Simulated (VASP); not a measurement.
A cell of Li2Se (antifluorite) near equilibrium:

```
CELL_PARAMETERS angstrom
      0.00000     3.00000     3.00000
      3.00000     0.00000     3.00000
      3.00000     3.00000     0.00000
ATOMIC_POSITIONS crystal
  Li 0.25000 0.25000 0.25000
  Li 0.75000 0.75000 0.75000
  Se 0.00000 0.00000 0.00000
```

Level of theory: PBE GGA, VASP's PBE PAW potentials (set 64) (plane waves; VASP).

```json
[
 {"run": "as it is", "ΔE (meV/atom)": "0.0", "σxx": "0.05", "σyy": "0.05", "σzz": "0.05", "largest shear component, with its sign (GPa)": "0.00", "largest force (eV/Å)": "0.000", "gap (eV)": "2.97"},
 {"run": "after one change", "ΔE (meV/atom)": "2.2", "σxx": "0.10", "σyy": "0.09", "σzz": "0.09", "largest shear component, with its sign (GPa)": "-0.26", "largest force (eV/Å)": "0.172", "gap (eV)": "2.92"}
]
```
Stress is in GPa, positive when the cell is compressed; gaps are those on the k-mesh, and 0.00 means metallic.

Question: What was changed between the two runs?
A) atom 2 (Li) moved by -0.075 Å along x
B) uniaxial strain of +2.0 % along z
C) isotropic strain of -1.0 %
D) isotropic strain of +1.0 %

Answer: A, atom 2 (Li) moved by -0.075 Å along x

The compound is Li2Se in the antifluorite structure. The cell was not relaxed at this level.
